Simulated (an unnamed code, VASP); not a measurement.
**Y2SiH2CSe2O2 (1T-SiSe2 under Y2C(OH)2 MXene, AA) in two plane-wave programs**

One calculation is typed for both programs; each brings its own data sets. How far apart do they land? The structure shown is the start of the unnamed-code relaxation below; VASP solves that cell, so the two are compared at the walk's first step.

Main program and level: unnamed code; plane waves, with VASP 6.6.1 beside it; PBE with D3(BJ).

**1. Set-up**

The cell holds 10 atoms: 2 Se, 1 Si, 2 H, 2 O, 2 Y and 1 C. Its edges and angles: a = 3.494 Å, b = 3.494 Å, c = 54.431 Å, α = 90.0°, β = 90.0°, γ = 120.0°. Vacuum lies along c.

Coordinates:

```
Se Si H O Y C
1.0
     3.49388    0.00000    0.00000
    -1.74694    3.02579    0.00000
     0.00000    0.00000   54.43068
Se Si H O Y C
2 1 2 2 2 1
Direct
  0.66667 0.33333 0.39224
  0.33333 0.66667 0.42546
  0.00000 0.00000 0.40885
  0.33333 0.66667 0.47506
  0.66667 0.33333 0.60776
  0.33333 0.66667 0.49307
  0.66667 0.33333 0.58975
  0.66667 0.33333 0.51620
  0.33333 0.66667 0.56662
  0.00000 0.00000 0.54141
```

**2. The unnamed code: relaxation, PBE with D3(BJ)**

The unnamed code runs on its default PAW (the set named soft_2) files.

The two programs are compared at the cell with which this relaxation starts, whose forces are those of its first step.

input.yaml

```yaml
crystal:
  lattice:
    - [3.49388, 0.0, 0.0]
    - [-1.74694, 3.0257888378, 0.0]
    - [0.0, 0.0, 54.4306827292]
  atoms:
    - { symbol: Se, position: [0.6666666667, 0.3333333333, 0.3922420027] }
    - { symbol: Si, position: [0.0, 0.0, 0.4088507395] }
    - { symbol: Se, position: [0.3333333333, 0.6666666667, 0.4254594764] }
    - { symbol: H, position: [0.3333333333, 0.6666666667, 0.4750638515] }
    - { symbol: O, position: [0.3333333333, 0.6666666667, 0.4930684025] }
    - { symbol: "Y", position: [0.6666666667, 0.3333333333, 0.5162003011] }
    - { symbol: C, position: [0.0, 0.0, 0.5414109244] }
    - { symbol: "Y", position: [0.3333333333, 0.6666666667, 0.5666215478] }
    - { symbol: O, position: [0.6666666667, 0.3333333333, 0.5897534464] }
    - { symbol: H, position: [0.6666666667, 0.3333333333, 0.6077579973] }
  periodic: [true, true, false]
kpoints:
  mp_grid: { grid: [12, 12, 1] }
hamiltonian:
  xc: pbe
  dispersion: d3bj
scf:
  occupations: { method: fermi_dirac, width: 0.05 }
  convergence: { dr2_threshold: 1.0e-09 }
relax:
  f_tol: 0.004
  max_steps: 90
  cell: {}
output:
  write_potential: true
  write_density: true
  volumetric_format: npy
```

Run with:

```
$ dft run input.yaml --threads 4 --pin off --max-ram 6144MiB --backend cpu --events-out ev --progress --plain --runs-dir out
```

Numbers of over 12 decimals in the logs are rounded to 6 here.

What it wrote:

```text
Warning: relax.cell: scf.convergence.dr2_threshold = 1e-9 eV is looser than the 2.11764549162e-10 eV advised for a relaxation that steers and ends on the stress (1e-10 eV for each atom of the cell: 10, times the square of relax.cell.stress_2d_tol = 0.05 N/m over 21.7 Å (the atoms' height at the walk's start and 5 Å past either face), 2.301e-2 GPa, over a crystal's default 0.05). What an SCF threshold leaves in a stress goes as its square root, and in the free energy as the threshold itself, and one threshold admits the most on a small cell: [figures from the program's tests cut] Set scf.convergence.dr2_threshold to 2.11764549162e-10 eV or tighter. [rest of the remark cut]
Engine: dft, x86_64-unknown-linux-gnu
Pseudopotentials: kind: paw
Pseudopotential: Se, paw, valence charge 16, recommended cutoff 420 eV (normal), Se.paw
Pseudopotential: Si, paw, valence charge 4, recommended cutoff 420 eV (normal), Si.paw
Pseudopotential: H, paw, valence charge 1, recommended cutoff 420 eV (normal), H.paw
Pseudopotential: O, paw, valence charge 6, recommended cutoff 420 eV (normal), O.paw
Pseudopotential: Y, paw, valence charge 11, recommended cutoff 420 eV (normal), Y.paw
Pseudopotential: C, paw, valence charge 4, recommended cutoff 420 eV (normal), C.paw
Functional definition: PBE
  parameter kappa = 0.804
  parameter beta = 0.066725
  exchange = pbe_x(kappa = kappa, mu = beta*pi^2/3)
  correlation = pbe_c(beta = beta)
Crystal: 10 atoms, lattice volume = 575.427 Å³
Basis set: ecut = 420 eV, 11215 PW (Γ), exchange–correlation on 48×48×750 points (8 copies of the dense FFT grid, shifted against one another)
Bands: 48, of which v1, the nominal top of the filled ones, is band 38 counted from 1 (37 counted from 0)
Symmetry: 6 space group operations
Space group: P3m1 (ITA 156), of the structure as read, at distance tolerance 8.3e-5 Å
k-points: 19 of 144 (time reversal used)
Non-local potential: Se, projectors of the file, l = 0: 2, l = 1: 2, l = 2: 3, l = 3: 1
Non-local potential: Si, projectors of the file, l = 0: 2, l = 1: 2, l = 2: 2
Non-local potential: H, projectors of the file, l = 0: 2, l = 1: 1
Non-local potential: O, projectors of the file, l = 0: 2, l = 1: 2, l = 2: 1
Non-local potential: Y, projectors of the file, l = 0: 3, l = 1: 2, l = 2: 2, l = 3: 1
Non-local potential: C, projectors of the file, l = 0: 2, l = 1: 2, l = 2: 1
PAW form: soft (Blöchl's): semilocal exchange-correlation on the pseudo side does not see the compensation charge
PAW one-centre angular grid: Se, 590 points (default); XC on 64 Gauss nodes
PAW one-centre angular grid: Si, 110 points (default); XC on 64 Gauss nodes
PAW one-centre angular grid: H, 110 points (default); XC on 64 Gauss nodes
PAW one-centre angular grid: O, 110 points (default); XC on 64 Gauss nodes
PAW one-centre angular grid: Y, 590 points (default); XC on 64 Gauss nodes
PAW one-centre angular grid: C, 110 points (default); XC on 64 Gauss nodes
Initial density: superposition of atomic densities (neutral atoms: chi_scale 0, normalization atom), corrected by the library's trained network
Initial wavefunctions: pseudopotential atomic-orbital guess
Functional: x = pbe(κ = 0.804, μ = 0.219515), c = pbe(β = 0.066725)
SCF iter   1: F=—  HF=-20693.228317 eV  |F-HF|=—  |Δ(HF+E_count)|=         —  Δρ=2.23e-3  dr2=4.43e-1  ethr=1.77e-3  ⟨swp⟩=15.6  Hψ=6098  notcnv=0  defer=23
preconditioner: auto → LDOS  [metal: Δε(μ)=0.135 eV  Ē_g=9.146 eV  σ=0.050 eV  W_gap=0.47  n_scr=32 (ndim 8)  ℏωp=9.2 eV  f_vac=0.733  D(μ)=0.20/eV (n_scr^D=4)  β→1.0]
SCF iter   2: F=—  HF=-20693.268114 eV  |F-HF|=—  |Δ(HF+E_count)|=   3.98e-2  Δρ=4.48e-3  dr2=4.51e0  ethr=5.82e-4  ⟨swp⟩=4.9  Hψ=1796  notcnv=0  defer=53  recentre
SCF iter   3: F=—  HF=-20693.213156 eV  |F-HF|=—  |Δ(HF+E_count)|=   5.50e-2  Δρ=1.47e-3  dr2=3.36e-1  ethr=5.82e-4  ⟨swp⟩=4.4  Hψ=1611  notcnv=0  defer=49
SCF iter   4: F=—  HF=-20693.198256 eV  |F-HF|=—  |Δ(HF+E_count)|=   1.49e-2  Δρ=8.35e-4  dr2=6.14e-2  ethr=4.42e-4  ⟨swp⟩=4.3  Hψ=1378  notcnv=0  defer=51
SCF iter   5: F=—  HF=-20693.192453 eV  |F-HF|=—  |Δ(HF+E_count)|=   5.80e-3  Δρ=3.90e-4  dr2=3.40e-2  ethr=8.08e-5  ⟨swp⟩=3.7  Hψ=1613  notcnv=0  defer=52
SCF iter   6: F=—  HF=-20693.191670 eV  |F-HF|=—  |Δ(HF+E_count)|=   7.83e-4  Δρ=2.06e-4  dr2=8.99e-3  ethr=4.47e-5  ⟨swp⟩=1.8  Hψ=1004  notcnv=0  defer=52
[...]
iter 6 met the thresholds in force, and the SCF goes on: an eigenvalue changes by 4.09 meV, over its tolerance of 1.10 meV (output.eigenvalues, Limitations)
SCF iter   6: F=-20697.258745 eV  HF=-20697.258745 eV  |F-HF|=1.52e-7  |Δ(HF+E_count)|=   2.79e-6  Δρ=1.45e-7  dr2=2.17e-10  ethr=1.32e-12  ⟨swp⟩=19.3  Hψ=8191  notcnv=0
SCF iter   7: F=-20697.258745 eV  HF=-20697.258745 eV  |F-HF|=3.87e-9  |Δ(HF+E_count)|=   1.48e-7  Δρ=3.53e-8  dr2=2.92e-11  ethr=1.00e-12  ⟨swp⟩=12.4  Hψ=5932  notcnv=0
SCF 13 converged in 7 iterations: F = -20697.258745 eV  dr2 = 2.92e-11
relax step  13: F+E_penalty+E_count = -20697.25874484 eV  Δ(F+E_penalty+E_count) = -1.122e-4 eV  max|allowed force component| = 3.967e-3 eV/Å  Δτ_max = 0.0000 Å  P = +0.009 N/m  Ω = 589.891 Å³  fix = [c, alpha, beta]  reactions: c +0.000 N/m  stress off target by 8.55e-3 N/m on what of the cell is left free  SCF on the basis re-selected at this cell (its energy is not comparable with the rows above)  (7 SCF iters)
basis re-selected at this cell: Δ(F+E_penalty+E_count) = -1.122e-4 eV, ΔP = +0.001 N/m vs the last step (what re-selecting the basis moved, of the pressure what is left beyond the Pulay correction that the steps carried, after the strain that the cell walked since its last selection, with what the two solves' SCF thresholds leave and, on support functions, any second-order correction that the steps lacked; it is no m [...]
WARN: The output density's exchange-correlation potential varies sharply where the density is thin. Do not read a vacuum level from v_tot or v_xc, or from such a field of the output density. On a cell that repeats whose density bears no net charge and no dipole along the vacuum's axis use v_es (v_loc + v_h of the components); under efield.dipole_correction with no amplitude use v_es + v_field, which holds any externa [...]
SCF converged after 7 iterations
an eigenvalue changed by more than its tolerance at an iteration that met the thresholds in force, so the SCF went on 1 time: the last check found none over its tolerance
Free energy (F): -20697.258745 eV
Harris-Foulkes:  -20697.258745 eV  (|F-HF|=3.87e-9)
Internal energy: -20697.240475 eV  (E = F + TS)
E sigma→0 (E₀):  -20697.249610 eV
Entropy (-TS):   -0.018270 eV (-1.827 meV/atom)
Fermi energy:    -3.259885 eV
--- Per-component energies (eV) ---
  E_band       = -1900.281212
  E_kinetic    = 1360.883160
  E_local      = -437574.497843  (includes V_loc(G=0)·N_el)
  E_nonlocal   = -942.131446
  E_hartree    = 217961.618331
  E_xc         = -827.906897
  E_vxc        = -917.645150  (∫ρ·V_xc dr)
  E_paw        = -10402.162084  (= ΣΔE_a)
  E_vpaw       = 249.870263  (= ΣTr[D̂ρ^β])
  E_aug_tail   = 0.001285  (compensation charges beyond the density's cutoff)
  E_ewald      = 209728.900401
  E_disp       = -1.945381  (pairwise vdW)
  E_smearing   = -0.018270  (= −TS)
  E_closure    = -0.000000  (closes the sum)
  Σ components = -20697.258745   (vs F -20697.258745, Δ=0.00e0)
--- Forces (eV/Å), atoms counted from 1 ---
  atom   1  Se     0.00000000     0.00000000     0.00165427
  atom   2  Si    -0.00000000     0.00000000    -0.00047978
  atom   3  Se    -0.00000000    -0.00000000    -0.00065533
  atom   4  H      0.00000000     0.00000000    -0.00061124
  atom   5  O     -0.00000000    -0.00000000     0.00071745
  atom   6  Y     -0.00000000    -0.00000000    -0.00264361
  atom   7  C      0.00000000     0.00000000     0.00396777
  atom   8  Y      0.00000000     0.00000000    -0.00366980
  atom   9  O      0.00000000     0.00000000     0.00090477
  atom  10  H      0.00000000     0.00000000     0.00081890
  max |Σ_I F_I| component: 3.40e-6 eV/Å
--- 2D stress c σ (N/m, compression-positive) ---
        0.008546       0.000000       0.000000
        0.000000       0.008546      -0.000000
        0.000000      -0.000000       0.000000
  P = ½ c Tr σ = 0.0085 N/m
--- Band table (eV; the first three rows and the last of 19) ---
  k-point 0: bands = [... 34 lower, -4.5768, -4.5768, -3.1573, -3.1573, -2.7135, -2.1482, -1.4876, -0.8745, ... 6 higher]
  k-point 1: bands = [... 34 lower, -4.7233, -4.3027, -3.4321, -3.1996, -2.5866, -1.6042, -1.3757, -0.7632, ... 6 higher]
  k-point 2: bands = [... 34 lower, -4.4863, -4.2393, -3.9474, -3.2885, -2.2965, -1.5402, -1.0469, -0.8910, ... 6 higher]
  k-point 18: bands = [... 34 lower, -5.3039, -4.6140, -4.5487, -3.9528, -2.1086, 0.1166, 0.4541, 0.6404, ... 6 higher]
  the weakly bound empty levels are not read free of the cell's end (no_gap_told)
--- Relaxed structure (11 steps of the walk, 10 accepted, 2 SCFs on fresh bases) ---
  F+E_penalty+E_count = -20697.25874484 eV   max|allowed force component| = 3.967e-3 eV/Å   (the final SCF, on the basis selected at the relaxed cell)
  cell:  # Å, volume = 589.8915 Å³
    - [3.537520, 0, 0]
    - [-1.768760, 3.063582, 0]
    - [0, 0, 54.4306827292]
  atoms:
    - { symbol: Se, position: [0.666667, 0.333333, 0.380852] }
    - { symbol: Si, position: [-7.434016766450164e-19, -1.4868033532900178e-18, 0.406617] }
    - { symbol: Se, position: [0.333333, 0.666667, 0.432916] }
    - { symbol: H, position: [0.333333, 0.666667, 0.475884] }
    - { symbol: O, position: [0.333333, 0.666667, 0.493962] }
    - { symbol: Y, position: [0.666667, 0.333333, 0.515749] }
    - { symbol: C, position: [2.954861528106223e-19, 5.909723056211867e-19, 0.542299] }
    - { symbol: Y, position: [0.333333, 0.666667, 0.567416] }
    - { symbol: O, position: [0.666667, 0.333333, 0.591473] }
    - { symbol: H, position: [0.666667, 0.333333, 0.609261] }
```

Wall time 2.7 min (4 threads of Intel Xeon Platinum 8488C (Sapphire Rapids), shared host); peak memory 1.3 GiB.

The column dr2 measures how far the density is from self-consistency, as an energy; F and HF (Harris–Foulkes) agree once it is small.

(Part 1 of 2 ends here.)

[Lines on the potential files, build, host, timing and source positions are cut from VASP's logs without a mark.]

[Logs are printed without paths, hosts, clocks, repeated set-up lines and the standing remarks that a program may print on its own settings, such as how far it seeks lower states.]

[Hosts, paths, dates, database ids (printed as entryN), source tags and the programs' standing remarks are cut or masked in the printed files.]

[VASP runs that did not converge can be left out without a line of their own.]
